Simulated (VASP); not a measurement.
Calculation: r2SCAN meta-GGA, VASP's PBE PAW potentials (set 64) (plane waves; VASP 6.6.1).

A VASP calculation is set up with these files.

File POSCAR:
```
NbN
1
    2.9531270601     0.0000000000     0.0000000000
   -1.4765635300     2.5574832495     0.0000000000
    0.0000000000     0.0000000000     2.8759096631
Nb N
1 1
Direct
  0.6666670000   0.3333330000   0.5000000000
  0.3333330000   0.6666670000   0.0000000000
```

### KPOINTS_OPT
```
k-points along high-symmetry lines
6
Line-mode
Reciprocal
  0.000000   0.000000   0.000000 ! GAMMA
  0.500000   0.000000   0.000000 ! M

  0.500000   0.000000   0.000000 ! M
  0.333333   0.333333   0.000000 ! K

  0.333333   0.333333   0.000000 ! K
  0.000000   0.000000   0.000000 ! GAMMA

  0.000000   0.000000   0.000000 ! GAMMA
  0.000000   0.000000   0.500000 ! A

  0.000000   0.000000   0.500000 ! A
  0.500000   0.000000   0.500000 ! L

  0.500000   0.000000   0.500000 ! L
  0.333333   0.333333   0.500000 ! H

  0.333333   0.333333   0.500000 ! H
  0.000000   0.000000   0.500000 ! A

  0.500000   0.000000   0.500000 ! L
  0.500000   0.000000   0.000000 ! M

  0.333333   0.333333   0.500000 ! H
  0.333333   0.333333   0.000000 ! K
```

### KPOINTS
```
Automatic
0
gamma
  16 16 14
```

INCAR:
```
SYSTEM = NbN
PREC = Accurate
ENCUT = 520
EDIFF = 1E-7
NELM = 100
ALGO = Normal
LREAL = .FALSE.
LASPH = .TRUE.
ISMEAR = -5
METAGGA = R2SCAN
LMIXTAU = .TRUE.
LMAXMIX = 4
LWAVE = .FALSE.
LCHARG = .FALSE.
LORBIT = 11
NEDOS = 601
ISIF = 2
```

POTCAR, in this order: Nb_sv N (PBE.64 set). Program: vasp_std.

Output of the run:

### OSZICAR
```
       N       E                     dE             d eps       ncg     rms          rms(c)
DAV:   1     0.154225046514E+03    0.15423E+03   -0.10970E+04  6240   0.150E+03
DAV:   2    -0.328989124806E+02   -0.18712E+03   -0.18200E+03  7300   0.531E+02
DAV:   3    -0.466711389788E+02   -0.13772E+02   -0.13598E+02 11791   0.111E+02
DAV:   4    -0.470847481349E+02   -0.41361E+00   -0.41303E+00  7420   0.166E+01
DAV:   5    -0.471157267881E+02   -0.30979E-01   -0.30969E-01 11295   0.363E+00    0.137E+01
DAV:   6    -0.362406803858E+02    0.10875E+02   -0.10269E+01 10454   0.429E+01    0.327E+00
DAV:   7    -0.366697906805E+02   -0.42911E+00   -0.48511E-01  7025   0.890E+00    0.183E+00
DAV:   8    -0.363800465807E+02    0.28974E+00   -0.44781E-01  7275   0.847E+00    0.746E-01
DAV:   9    -0.367095554597E+02   -0.32951E+00   -0.20735E-01  7010   0.588E+00    0.412E-01
DAV:  10    -0.367115941907E+02   -0.20387E-02   -0.11599E-02 10523   0.120E+00    0.360E-01
DAV:  11    -0.367115800211E+02    0.14170E-04   -0.36420E-04  7820   0.165E-01    0.324E-01
DAV:  12    -0.367104886187E+02    0.10914E-02   -0.35942E-03  6918   0.655E-01    0.732E-02
DAV:  13    -0.367108010859E+02   -0.31247E-03   -0.11405E-03  6500   0.359E-01    0.434E-02
DAV:  14    -0.367109108120E+02   -0.10973E-03   -0.76661E-05 10101   0.951E-02    0.326E-02
DAV:  15    -0.367108732244E+02    0.37588E-04   -0.78177E-05 10127   0.929E-02    0.232E-02
DAV:  16    -0.367109172156E+02   -0.43991E-04   -0.13056E-05  7405   0.434E-02    0.881E-03
DAV:  17    -0.367109060703E+02    0.11145E-04   -0.42539E-06  8155   0.256E-02    0.514E-03
DAV:  18    -0.367109128684E+02   -0.67981E-05   -0.10129E-06  6371   0.115E-02    0.196E-03
DAV:  19    -0.367109057678E+02    0.71006E-05   -0.35995E-07  6858   0.639E-03    0.140E-03
DAV:  20    -0.367109067672E+02   -0.99944E-06   -0.43633E-08  3268   0.305E-03    0.745E-04
DAV:  21    -0.367109065228E+02    0.24445E-06   -0.14164E-08  3195   0.181E-03    0.218E-04
DAV:  22    -0.367109067996E+02   -0.27682E-06   -0.85727E-09  3190   0.138E-03    0.337E-04
DAV:  23    -0.367109067035E+02    0.96113E-07   -0.39400E-09  3175   0.961E-04
   1 F= -.36710907E+02 E0= -.36710907E+02  d E =0.000000E+00
       N       E                     dE             ncg
```

### OUTCAR
```
------------------------ aborting loop because EDIFF is reached ----------------------------------------
  FORCE on cell =-STRESS in cart. coord.  units (eV):
  Direction    XX          YY          ZZ          XY          YZ          ZX
  --------------------------------------------------------------------------------------
  Total       -0.0145231     -0.0145231      0.0303601     -0.0000000     -0.0000000      0.0000000
  in kB       -1.0712749     -1.0712750      2.2394617     -0.0000000     -0.0000000      0.0000000
  external PRESSURE =       0.0323039 kB  Pullay stress =       0.0000000 kB
  volume of cell :       21.72
      direct lattice vectors                 reciprocal lattice vectors
     2.953127060  0.000000000  0.000000000     0.338624102  0.195504702  0.000000000
    -1.476563530  2.557483250  0.000000000     0.000000000  0.391009404  0.000000000
     0.000000000  0.000000000  2.875909663     0.000000000  0.000000000  0.347716068
 POSITION                                       TOTAL-FORCE (eV/Angst)
 -----------------------------------------------------------------------------------
      1.47657      0.85249      1.43795        -0.000000      0.000000      0.000000
     -0.00000      1.70499      0.00000         0.000000      0.000000      0.000000
 -----------------------------------------------------------------------------------
    total drift:                               -0.001622      0.000939      0.000000
  FREE ENERGIE OF THE ION-ELECTRON SYSTEM (eV)
  ---------------------------------------------------
  free  energy   TOTEN  =       -36.7109067035 eV

  energy  without entropy=      -36.7109067035  energy(sigma->0) =      -36.71090670

 total charge

# of ion       s       p       d       tot
------------------------------------------
    1        2.166   6.075   2.394  10.634
    2        1.251   2.503   0.000   3.754
--------------------------------------------------
tot          3.417   8.578   2.394  14.388
```
(Selected blocks of OUTCAR.)

**OUTCAR**
```
 val. band max:       12.8068181076   @ k =   0.0000   0.0000   0.2857

 cond. band min:      12.5255022440   @ k =   0.0625   0.0000   0.4286


 Fermi energy:        12.5267188101

 k-point     1 :       0.0000    0.0000    0.0000
  band No.  band energies     occupation
      1     -44.8249      2.00000
      2     -19.7937      2.00000
      3     -19.5818      2.00000
      4     -19.5818      2.00000
      5      -5.0453      2.00000
      6       8.1434      2.00000
      7       8.1434      2.00000
      8       8.6394      2.00000
      9      10.0709      2.00000
     10      16.0353      0.00000
     11      16.0639      0.00000
     12      16.1614      0.00000
     13      16.1633      0.00000

 k-point     2 :       0.0625    0.0000    0.0000
  band No.  band energies     occupation
      1     -44.8185      2.00000
      2     -19.7873      2.00000
      3     -19.6328      2.00000
      4     -19.5923      2.00000
      5      -4.9742      2.00000
      6       7.9276      2.00000
      7       8.2086      2.00000
      8       8.7555      2.00000
      9       9.9377      2.00000
     10      16.0016      0.00000
     11      16.0073      0.00000
     12      16.1545      0.00000
     13      16.1685      0.00000

 k-point     3 :       0.1250    0.0000    0.0000
  band No.  band energies     occupation
      1     -44.8005      2.00000
      2     -19.7758      2.00000
      3     -19.7690      2.00000
      4     -19.6220      2.00000
      5      -4.7722      2.00000
      6       7.4281      2.00000
      7       8.3929      2.00000
      8       9.0216      2.00000
      9       9.5903      2.00000
     10      15.6176      0.00000
     11      15.9071      0.00000
     12      16.1476      0.00000
     13      16.5052      0.00000

 k-point     4 :       0.1875    0.0000    0.0000
  band No.  band energies     occupation
      1     -44.7733      2.00000
      2     -19.9845      2.00000
      3     -19.7414      2.00000
...
```

For a metal the tetrahedron method with Blöchl corrections gives inexact stress and forces.

The structure comes from a computed database's NbN entry (P-6m2); how it stands against other phases isn't given here. It was relaxed first.
